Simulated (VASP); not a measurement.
Input for VASP

**POSCAR**
```
TaC
1
    0.0000000000     4.2983116200     4.2983116200
    4.2983116200     0.0000000000     4.2983116200
    4.2983116200     4.2983116200     0.0000000000
Ta C
1 1
Direct
  0.0000000000   0.0000000000   0.0000000000
  0.5000000000   0.5000000000   0.5000000000
```

**INCAR**
```
SYSTEM = TaC
PREC = Accurate
ENCUT = 520
EDIFF = 1E-6
NELM = 100
ALGO = Normal
LREAL = .FALSE.
LASPH = .TRUE.
ISMEAR = 1
SIGMA = 0.1
GGA = PE
LMAXMIX = 6
LWAVE = .FALSE.
LCHARG = .FALSE.
ISIF = 2
```

KPOINTS:
```
Automatic mesh
0
Gamma
4 4 4
0 0 0
```

POTCAR, in this order: Ta_pv C (PBE.64 set). Program: vasp_std.

The resulting files:

File standard output:
```
...
DAV:   8    -0.529002358914E+01    0.16736E+01   -0.50531E+00   283   0.888E+00    0.770E+00
DAV:   9    -0.532136943926E+01   -0.31346E-01   -0.26895E-01   262   0.223E+00    0.765E+00
DAV:  10    -0.530195327735E+01    0.19416E-01   -0.54052E-02   321   0.552E-01    0.738E+00
DAV:  11    -0.544975483065E+01   -0.14780E+00   -0.13870E+01   301   0.482E+00    0.829E+00
DAV:  12    -0.540606979079E+01    0.43685E-01   -0.43286E-01   257   0.331E+00    0.917E+00
DAV:  13    -0.501295265059E+01    0.39312E+00   -0.47433E-01   233   0.384E+00    0.111E+01
DAV:  14    -0.515200944810E+01   -0.13906E+00   -0.53593E-01   307   0.284E+00    0.137E+01
DAV:  15    -0.453230029114E+01    0.61971E+00   -0.17907E-01   312   0.183E+00    0.129E+01
DAV:  16    -0.454942235259E+01   -0.17122E-01   -0.60867E-02   289   0.638E-01    0.127E+01
DAV:  17    -0.457273569424E+01   -0.23313E-01   -0.63294E-02   318   0.413E-01    0.127E+01
DAV:  18    -0.471909208132E+01   -0.14636E+00   -0.15294E-02   284   0.571E-01    0.128E+01
DAV:  19    -0.440380795822E+01    0.31528E+00   -0.92341E-01   318   0.286E+00    0.927E+00
DAV:  20    -0.468998576137E+01   -0.28618E+00   -0.24713E-01   205   0.350E+00    0.798E+00
DAV:  21    -0.464544028019E+01    0.44545E-01   -0.12911E-01   329   0.787E-01    0.693E+00
DAV:  22    -0.453311795438E+01    0.11232E+00   -0.10425E-01   299   0.836E-01    0.588E+00
DAV:  23    -0.452840622868E+01    0.47117E-02   -0.15947E-02   224   0.796E-01    0.574E+00
DAV:  24    -0.454836645484E+01   -0.19960E-01   -0.64734E-03   207   0.660E-01    0.598E+00
DAV:  25    -0.447770348196E+01    0.70663E-01   -0.43490E-02   287   0.673E-01    0.508E+00
DAV:  26    -0.437161823198E+01    0.10609E+00   -0.13445E-01   219   0.208E+00    0.346E+00
DAV:  27    -0.434746093175E+01    0.24157E-01   -0.15308E-01   298   0.140E+00    0.151E+00
DAV:  28    -0.434876009847E+01   -0.12992E-02   -0.16388E-02   236   0.875E-01    0.108E+00
DAV:  29    -0.435332650158E+01   -0.45664E-02   -0.14403E-01   313   0.574E-01    0.115E+00
DAV:  30    -0.435941885038E+01   -0.60923E-02   -0.20017E-01   296   0.795E-01    0.159E+00
DAV:  31    -0.435207914605E+01    0.73397E-02   -0.17768E-01   301   0.944E-01    0.104E+00
DAV:  32    -0.434893663063E+01    0.31425E-02   -0.80743E-02   289   0.947E-01    0.686E-01
DAV:  33    -0.434758114323E+01    0.13555E-02   -0.31632E-02   276   0.688E-01    0.464E-01
DAV:  34    -0.434609949677E+01    0.14816E-02   -0.80744E-03   257   0.432E-01    0.996E-02
DAV:  35    -0.434591794430E+01    0.18155E-03   -0.10055E-04   246   0.192E-01    0.426E-02
DAV:  36    -0.434624124969E+01   -0.32331E-03    0.12609E-03   305   0.655E-02    0.538E-02
DAV:  37    -0.434627251193E+01   -0.31262E-04   -0.40685E-04   297   0.496E-02    0.535E-02
DAV:  38    -0.434622056284E+01    0.51949E-04    0.37538E-04   327   0.292E-02    0.817E-02
DAV:  39    -0.434578801837E+01    0.43254E-03    0.29610E-03   288   0.144E-02    0.605E-02
DAV:  40    -0.434601393125E+01   -0.22591E-03    0.51782E-03   323  -0.261E-03    0.647E-02
DAV:  41    -0.434612938807E+01   -0.11546E-03   -0.10402E-03   216   0.255E-02    0.688E-02
DAV:  42    -0.434608862510E+01    0.40763E-04    0.59822E-04   312   0.143E-02    0.929E-02
DAV:  43    -0.434614459977E+01   -0.55975E-04   -0.48491E-04   154   0.101E-02    0.103E-01
DAV:  44    -0.434616511553E+01   -0.20516E-04   -0.33568E-05   208   0.112E-02    0.924E-02
DAV:  45    -0.434617826231E+01   -0.13147E-04   -0.42889E-05   310   0.242E-02    0.545E-02
DAV:  46    -0.434618487734E+01   -0.66150E-05   -0.12574E-05   204   0.124E-02    0.455E-02
DAV:  47    -0.434619573556E+01   -0.10858E-04   -0.13231E-05   225   0.202E-02    0.221E-02
DAV:  48    -0.434619805581E+01   -0.23202E-05   -0.10429E-05   239   0.128E-02    0.843E-03
DAV:  49    -0.434619838106E+01   -0.32525E-06   -0.43213E-06   161   0.477E-03

 -----------------------------------------------------------------------------
|                                                                             |
|               ----> ADVICE to this user running VASP <----                  |
|                                                                             |
|     Your highest band is occupied at some k-points! Unless you are          |
|     performing a calculation for an insulator or semiconductor, without     |
|     unoccupied bands, you have included TOO FEW BANDS!! Please increase     |
|     the parameter NBANDS in file INCAR to ensure that the highest band      |
|     is unoccupied at all k-points. It is always recommended to include      |
|     a few unoccupied bands to accelerate the convergence of                 |
|     molecular-dynamics runs (even for insulators or semiconductors),        |
|     since the presence of unoccupied bands improves wavefunction            |
|     prediction and helps to suppress 'band-crossings'.                      |
|                                                                             |
 -----------------------------------------------------------------------------

   1 F= -.43461984E+01 E0= -.43455347E+01  d E =-.199097E-02
```

File OUTCAR:
```
------------------------ aborting loop because EDIFF is reached ----------------------------------------
  FORCE on cell =-STRESS in cart. coord.  units (eV):
  Direction    XX          YY          ZZ          XY          YZ          ZX
  --------------------------------------------------------------------------------------
  Total       -3.9169409     -3.9169409     -3.9169409      0.0000000      0.0000000      0.0000000
  in kB      -39.5124455    -39.5124455    -39.5124455      0.0000000      0.0000000      0.0000000
  external PRESSURE =     -39.5124455 kB  Pullay stress =       0.0000000 kB
  volume of cell :      158.83
      direct lattice vectors                 reciprocal lattice vectors
     0.000000000  4.298311620  4.298311620    -0.116324744  0.116324744  0.116324744
     4.298311620  0.000000000  4.298311620     0.116324744 -0.116324744  0.116324744
     4.298311620  4.298311620  0.000000000     0.116324744  0.116324744 -0.116324744
  FREE ENERGIE OF THE ION-ELECTRON SYSTEM (eV)
  ---------------------------------------------------
  free  energy   TOTEN  =        -4.3461983811 eV

  energy  without entropy=       -4.3442074065  energy(sigma->0) =       -4.34553472
```
(Selected blocks of OUTCAR.)

Task: From input and log, find the fault in this run and mend it.

Result: The cause: the lattice was typed in bohr, and VASP reads ångström. The run ends without an error. Against the sound run, the energy per atom (σ→0) rises by 8.909 eV/atom; the pressure rises by 9.95 GPa; the volume increases by 570 %. To mend it, correct POSCAR, correct KPOINTS.
**POSCAR**
```
TaC
1
    0.0000000000     2.2746000000     2.2746000000
    2.2746000000     0.0000000000     2.2746000000
    2.2746000000     2.2746000000     0.0000000000
Ta C
1 1
Direct
  0.0000000000   0.0000000000   0.0000000000
  0.5000000000   0.5000000000   0.5000000000
```
### KPOINTS
```
Automatic mesh
0
Gamma
10 10 10
0 0 0
```
The mended run (PBE GGA, plane waves, VASP's PBE PAW potentials (set 64)) converges, and its OSZICAR ends with
```
   1 F= -.22163754E+02 E0= -.22163901E+02  d E =0.442339E-03
```

The compound is TaC in the rock salt structure. The cell was not relaxed at this level. The electron count is odd and the run is not spin-polarised, which forces a metal. VASP warned that the highest band is occupied, so more bands are needed.
